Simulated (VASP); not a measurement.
Computed with PBEsol GGA, VASP's PBE PAW potentials (set 64) (plane waves; VASP 6.6.1).

The input files of a VASP run:

INCAR:
```
# general
SYSTEM  = RhN
PREC    = Accurate
ENCUT   = 520
LREAL   = .FALSE.
LASPH   = .TRUE.
ICHARG  = 11

# electronic loop
EDIFF   = 1E-7
NELM    = 100
ALGO    = Normal
LMAXMIX = 4

# smearing
ISMEAR  = 0
SIGMA   = 0.05

# functional
GGA     = PS

# output
LWAVE   = .FALSE.
LCHARG  = .FALSE.
LORBIT  = 11
```

### KPOINTS
```
k-points along high-symmetry lines
15
Line-mode
Reciprocal
  0.000000   0.000000   0.000000 ! GAMMA
  0.000000   0.500000   0.000000 ! X

  0.000000   0.500000   0.000000 ! X
  0.500000   0.500000   0.000000 ! M

  0.500000   0.500000   0.000000 ! M
  0.000000   0.000000   0.000000 ! GAMMA

  0.000000   0.000000   0.000000 ! GAMMA
  0.500000   0.500000   0.500000 ! R

  0.500000   0.500000   0.500000 ! R
  0.000000   0.500000   0.000000 ! X

  0.500000   0.500000   0.500000 ! R
  0.500000   0.500000   0.000000 ! M
```

### POSCAR
```
RhN
1
    2.6730209649     0.0000000000    -0.0000000000
    0.0000000000     2.6730209649    -0.0000000000
   -0.0000000000    -0.0000000000     2.6730209649
Rh N
1 1
Direct
  0.0000000000   0.0000000000   0.0000000000
  0.5000000000   0.5000000000   0.5000000000
```

POTCAR, in this order: Rh_pv N (PBE.64 set). Program: vasp_std. Read from the step before: CHGCAR.

Output of the run:

File OSZICAR:
```
       N       E                     dE             d eps       ncg     rms          rms(c)
DAV:   1     0.163208426427E+03    0.16321E+03   -0.12604E+04  2534   0.156E+03
DAV:   2    -0.100272063372E+02   -0.17324E+03   -0.16872E+03  2892   0.419E+02
DAV:   3    -0.136659359111E+02   -0.36387E+01   -0.36063E+01  2820   0.664E+01
DAV:   4    -0.136893704219E+02   -0.23435E-01   -0.23422E-01  3108   0.549E+00
DAV:   5    -0.136896547347E+02   -0.28431E-03   -0.28430E-03  2898   0.546E-01
DAV:   6    -0.136896617270E+02   -0.69923E-05   -0.69924E-05  3304   0.752E-02
DAV:   7    -0.136896618991E+02   -0.17214E-06   -0.17266E-06  2768   0.103E-02
DAV:   8    -0.136896619043E+02   -0.52028E-08   -0.53384E-08  2342   0.166E-03
   1 F= -.13689662E+02 E0= -.13687436E+02  d E =-.445248E-02
```

### OUTCAR
```
 val. band max:       11.8391412358   @ k =   0.1429   0.5000   0.0000

 cond. band min:      11.8481506141   @ k =   0.0000   0.4643   0.0000



 k-point     1 :       0.0000    0.0000    0.0000
  band No.  band energies     occupation
      1     -35.3453      2.00000
      2     -35.3453      2.00000
      3     -35.3453      2.00000
      4      -5.7151      2.00000
      5       5.9689      2.00000
      6       5.9689      2.00000
      7       9.8714      2.00000
      8       9.8714      2.00000
      9       9.8714      2.00000
     10      10.7045      2.00000
     11      10.7045      2.00000
     12      10.7045      2.00000
     13      15.6173      0.00000
     14      28.7459      0.00000

 k-point     2 :       0.0000    0.0357    0.0000
  band No.  band energies     occupation
      1     -35.3510      2.00000
      2     -35.3448      2.00000
      3     -35.3448      2.00000
      4      -5.6946      2.00000
      5       5.9691      2.00000
      6       5.9765      2.00000
      7       9.7230      2.00000
      8       9.7230      2.00000
      9       9.8165      2.00000
     10      10.7073      2.00000
     11      10.8555      2.00000
     12      10.8555      2.00000
     13      15.6940      0.00000
     14      28.6554      0.00000

 k-point     3 :       0.0000    0.0714    0.0000
  band No.  band energies     occupation
      1     -35.3677      2.00000
      2     -35.3433      2.00000
      3     -35.3433      2.00000
      4      -5.6335      2.00000
      5       5.9609      2.00000
      6       5.9989      2.00000
      7       9.4237      2.00000
      8       9.4237      2.00000
      9       9.6760      2.00000
     10      10.7153      2.00000
     11      11.1627      2.00000
     12      11.1627      2.00000
     13      15.9087      0.00000
     14      28.4039      0.00000

 k-point     4 :       0.0000    0.1071    0.0000
  band No.  band energies     occupation
      1     -35.3946      2.00000
...
```

The density is held fixed in this step, so its total energy and stress have no physical meaning. The crystal is a metal here: bands cross the Fermi level, and the "val. band max" and "cond. band min" are only the highest filled and lowest empty levels among the k-points of the path, not the edges of a gap.

The structure was generated: RhN was put into the CsCl type type (Pm-3m), which need not be its known phase. It was relaxed first, which changed the volume by -10 %.
